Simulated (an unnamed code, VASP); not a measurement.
# Cross-check of TaS2 (2H-TaS2, 1 layer) between VASP and the unnamed code, part 2 of 2

Wanted: the spread between two codes on one cell, functional and k mesh. Of the first pair: The structure shown is the start of the unnamed-code relaxation below; VASP solves that cell, so the two are compared at the walk's first step.

VASP 6.6.1 and the unnamed code.

So far: The structure; the unnamed code: relaxation, PBE; VASP: single point, PBE, start cell, pair 1.

## Step 3: VASP: single point, PBE, start cell, pair 1 (continued)

Level of this step: PBE; plane waves and PAW (S, Ta_pv) (VASP).

Numbers of over 12 decimals in the logs are rounded to 6 here.

OUTCAR, selected parts (step 3):

```text
ion  position               nearest neighbor table
   1  0.333  0.667  0.411-   3 2.60   3 2.60   3 2.60
   2  0.333  0.667  0.589-   3 2.60   3 2.60   3 2.60
   3  0.000  0.000  0.500-   1 2.60   2 2.60   1 2.60   2 2.60   1 2.60   2 2.60

  LATTYP: Found a hexagonal cell.
 ALAT       =     3.3400000000
 C/A-ratio  =     5.8347185629

 Subroutine GETGRP returns: Found 12 space group operations
 (whereof 12 operations were pure point group operations)

The static configuration has the point symmetry D_3h.

 Found     19 irreducible k-points:

   k-points           NKPTS =     19   k-points in BZ     NKDIM =     19   number of bands    NBANDS=     17

   dimension x,y,z NGX =    24 NGY =   24 NGZ =  128
   dimension x,y,z NGXF=    48 NGYF=   48 NGZF=  256

   ENCUT  =  400.0 eV  29.40 Ry    5.42 a.u.   5.45  5.45 31.78*2*pi/ulx,y,z

   NELECT =      23.0000    total number of electrons

 k-points in reciprocal lattice and weights: Automatic mesh
   0.00000000  0.00000000  0.00000000       0.007
   0.08333333  0.00000000  0.00000000       0.042
   0.16666667  0.00000000  0.00000000       0.042
   0.25000000  0.00000000  0.00000000       0.042
   0.33333333  0.00000000  0.00000000       0.042
   0.41666667  0.00000000  0.00000000       0.042
   0.50000000  0.00000000  0.00000000       0.021
   0.08333333  0.08333333  0.00000000       0.042
   0.16666667  0.08333333  0.00000000       0.083
[...]
0.33333333  0.25000000  0.00000000       0.083
   0.33333333  0.33333333  0.00000000       0.014

 dipolmoment           0.000000      0.000000     -0.000000 electrons x Angstroem

 average (electrostatic) potential at core
       1 -93.6274       2 -93.6274       3 -45.8851

 E-fermi :  -2.5894

 k-point     1 :       0.0000    0.0000    0.0000
  band No.  band energies     occupation
    ...
      7      -4.4821      2.00000
      8      -4.1506      2.00000
      9      -4.1506      2.00000
     10      -3.2379      2.00000
     11      -3.2379      2.00000
     12      -2.1751      0.00050
     13       0.1912      0.00000
     14       0.1912      0.00000
     15       0.5627      0.00000
     16       0.5627      0.00000
    ...

 k-point     2 :       0.0833    0.0000    0.0000
  band No.  band energies     occupation
    ...
      7      -4.5954      2.00000
      8      -4.4761      2.00000
      9      -4.0751      2.00000
     10      -3.3919      2.00000
     11      -3.3754      2.00000
     12      -2.2061      0.00094
     13      -0.0029      0.00000
     14       0.1550      0.00000
     15       0.5024      0.00000
     16       0.7225      0.00000
    ...

 k-point     3 :       0.1667    0.0000    0.0000
  band No.  band energies     occupation
    ...
      7      -5.2293      2.00000
      8      -4.9278      2.00000
      9      -3.8794      2.00000
     10      -3.7535      2.00000
     11      -3.7393      2.00000
     12      -2.3798      0.02979
     13      -0.2377      0.00000
     14       0.1089      0.00000
     15       0.5374      0.00000
     16       1.0828      0.00000
    ...

  Total       -2.3437841     -2.3437843     -8.9524684     -0.0000000     -0.0000000      0.0000000
  in kB      -19.9451919    -19.9451940    -76.1839368     -0.0000000     -0.0000000      0.0000000
  external PRESSURE =     -38.6914409 kB  Pullay stress =       0.0000000 kB

  energy-cutoff  :      400.00
  volume of cell :      188.27
      direct lattice vectors                 reciprocal lattice vectors
     3.340000000  0.000000000  0.000000000     0.299401198  0.172859353  0.000000000
    -1.670000000  2.892525000  0.000000000     0.000000000  0.345718706  0.000000000
     0.000000000  0.000000000 19.487960000     0.000000000  0.000000000  0.051313734

 POSITION                                       TOTAL-FORCE (eV/Angst)
 -----------------------------------------------------------------------------------
     -0.00000      1.92835      8.00000        -0.000000      0.000000      2.560533
     -0.00000      1.92835     11.48796        -0.000000     -0.000000     -2.560533
      0.00000      0.00000      9.74398         0.000000      0.000000     -0.000000
 -----------------------------------------------------------------------------------
    total drift:                                0.000000     -0.000000     -0.000000

  FREE ENERGIE OF THE ION-ELECTRON SYSTEM (eV)
  ---------------------------------------------------
  free  energy   TOTEN  =       -22.7293878973 eV

  energy  without entropy=      -22.7072514613  energy(sigma->0) =      -22.71831968

 vacuum level on the upper side and lower side of the slab         3.265         3.265

 total charge
# of ion       s       p       d       tot
------------------------------------------
    1        1.360   2.301   0.000   3.661
    2        1.360   2.301   0.000   3.661
    3        0.276   6.162   2.153   8.592
--------------------------------------------------
tot          2.995  10.764   2.153  15.913

[... 3 further parts left out ...]
```

## Step 4: Side by side

Known differences besides the potentials themselves: the data sets hold 25 valence electrons in the unnamed code (on its default PAW (the set named soft_2) files) and 23 in VASP; the cutoff is 420 eV in the unnamed code and 400 eV in VASP. Total energies have different zeros and are not compared.

Forces (eV/Å; atoms numbered as in POSCAR):

| atom | unnamed code x, y, z | VASP x, y, z |
| --- | --- | --- |
| S1 | 0.000, 0.000, 2.561 | 0.000, 0.000, 2.561 |
| S2 | 0.000, 0.000, -2.561 | 0.000, 0.000, -2.561 |
| Ta3 | 0.000, 0.000, 0.000 | 0.000, 0.000, 0.000 |

The forces differ by 0.3 meV/Å r.m.s., which is 0.0 % of the r.m.s. force of 1.207 eV/Å (both taken over all components). Where the cell holds vacuum, a pressure given here is an average over it and none of the material.

## Step 5: unnamed code: relaxation, PBE

This run makes the geometry at which the two programs are then compared.

The structure compared here is the end of the unnamed-code relaxation.

This is the run of step 2 again, met here at its other cell.

## Step 6: VASP: single point, PBE, cell relaxed in part, pair 2

The same cell, functional, mesh and smearing now go to VASP, with its own data sets.

INCAR

```
SYSTEM = TaS2
PREC = Accurate
ENCUT = 500
EDIFF = 1E-06
NELM = 120
ISMEAR = -1
SIGMA = 0.05
LREAL = .FALSE.
ALGO = Normal
GGA = PE
NBANDS = 17
LASPH = .TRUE.
LORBIT = 11
LWAVE = .FALSE.
LCHARG = .FALSE.
ISIF = 2
LDIPOL = .TRUE.
IDIPOL = 3
DIPOL = 0.5 0.5 0.5
LVHAR = .TRUE.
GGA_COMPAT = .FALSE.
NELMDL = -8
```

POSCAR

```
TaS2
1.0
    3.3407825769      0.0000000000      0.0000000000
   -1.6703912885      2.8932025801      0.0000000000
    0.0000000000      0.0000000000     19.4879602444
S Ta
2 1
Direct
    0.3333333333      0.6666666667      0.4197863251
    0.3333333333      0.6666666667      0.5802136818
    0.0000000000      0.0000000000      0.4999999931
```

KPOINTS

```
Automatic mesh
0
Gamma
12 12 1
0 0 0
```

Potentials, in the order of the species: S and Ta_pv (PBE family, release 64).

Launch:

```bash
$ mpirun -np 1 vasp_std
```

What it wrote:

```text
[... set-up lines as in an earlier step ...]
 entering main loop
       N       E                     dE             d eps       ncg     rms          rms(c)
DAV:   1     0.131823010041E+03    0.13182E+03   -0.10450E+04   806   0.995E+02
DAV:   2    -0.114666328511E+02   -0.14329E+03   -0.14112E+03   823   0.209E+02
DAV:   3    -0.246362804068E+02   -0.13170E+02   -0.13089E+02   928   0.632E+01
DAV:   4    -0.248481469582E+02   -0.21187E+00   -0.21129E+00   953   0.918E+00
[...]
DAV:  23    -0.232263758717E+02   -0.32193E-05   -0.84204E-08   645   0.117E-03    0.605E-04
DAV:  24    -0.232263783776E+02   -0.25059E-05   -0.10574E-07   646   0.974E-04    0.305E-04
DAV:  25    -0.232263788229E+02   -0.44527E-06   -0.15915E-08   485   0.468E-04
   1 F= -.23226379E+02 E0= -.23216715E+02  d E =-.193276E-01
```

Hardware: 1 MPI rank of Intel Xeon Platinum 8581C at 2.30GHz (Emerald Rapids), shared host.

OUTCAR, selected parts (step 6):

```text
  Total       -0.0136953     -0.0136953     -0.0169776      0.0000000      0.0000000      0.0000000
  in kB       -0.1164896     -0.1164896     -0.1444085      0.0000000      0.0000000      0.0000000
  external PRESSURE =      -0.1257959 kB  Pullay stress =       0.0000000 kB

 POSITION                                       TOTAL-FORCE (eV/Angst)
 -----------------------------------------------------------------------------------
     -0.00000      1.92880      8.18078        -0.000000      0.000000     -0.003017
     -0.00000      1.92880     11.30718         0.000000      0.000000      0.003017
      0.00000      0.00000      9.74398        -0.000000     -0.000000      0.000000
 -----------------------------------------------------------------------------------
    total drift:                                0.000000     -0.000000      0.000010

  FREE ENERGIE OF THE ION-ELECTRON SYSTEM (eV)
  ---------------------------------------------------
  free  energy   TOTEN  =       -23.2263788229 eV

  energy  without entropy=      -23.2070512596  energy(sigma->0) =      -23.21671504

[... 1 part as in an earlier step ...]

[... 2 further parts left out ...]
[key lines of the parts left out:]
E-fermi :  -2.6346
```

## Step 7: Comparison

What differs besides the data sets and the points named for the pairs above, as far as they apply: the data sets hold 25 valence electrons in the unnamed code (on its default PAW (the set named soft_2) files) and 23 in VASP; the cutoff is 420 eV in the unnamed code and 500 eV in VASP; the unnamed code's pressure holds a Pulay correction, VASP's none. Total energies have different zeros and are not compared.

The two programs side by side:

| quantity | unnamed code | VASP | difference |
| --- | --- | --- | --- |
| pressure (GPa) | 0.00 | -0.01 | +0.01 |
| work function, lower of the two faces (eV) | 5.93 | 5.91 | +0.02 |
| work function, higher of the two faces (eV) | 5.93 | 5.91 | +0.02 |

The largest component of a force difference here is 5 meV/Å. Where the cell holds vacuum, a pressure given here is an average over it and none of the material.

## Step 8: What came out

```json
{"r.m.s. force difference (single point, PBE, start cell, pair 1)": "0.026 % of the r.m.s. force", "difference in work function, higher of the two faces (single point, PBE, cell relaxed in part, pair 2)": "0.021 eV"}
```

**Reading.** The r.m.s. force difference is 0.026 % of the r.m.s. force (single point, PBE, start cell, pair 1), within the 3 % picked in this series as the mark of a large difference. The data sets hold unlike numbers of valence electrons (25 in the unnamed code and 23 in VASP), so part of the differences may come from the potentials. How closely two codes agree says nothing of how well the functional describes the real material.

[Lines on the potential files, build, host, timing and source positions are cut from VASP's logs without a mark.]

[Logs are printed without paths, hosts, clocks, repeated set-up lines and the standing remarks that a program may print on its own settings, such as how far it seeks lower states.]

[Hosts, paths, dates, database ids (printed as entryN), source tags and the programs' standing remarks are cut or masked in the printed files.]

[VASP runs that did not converge can be left out without a line of their own.]
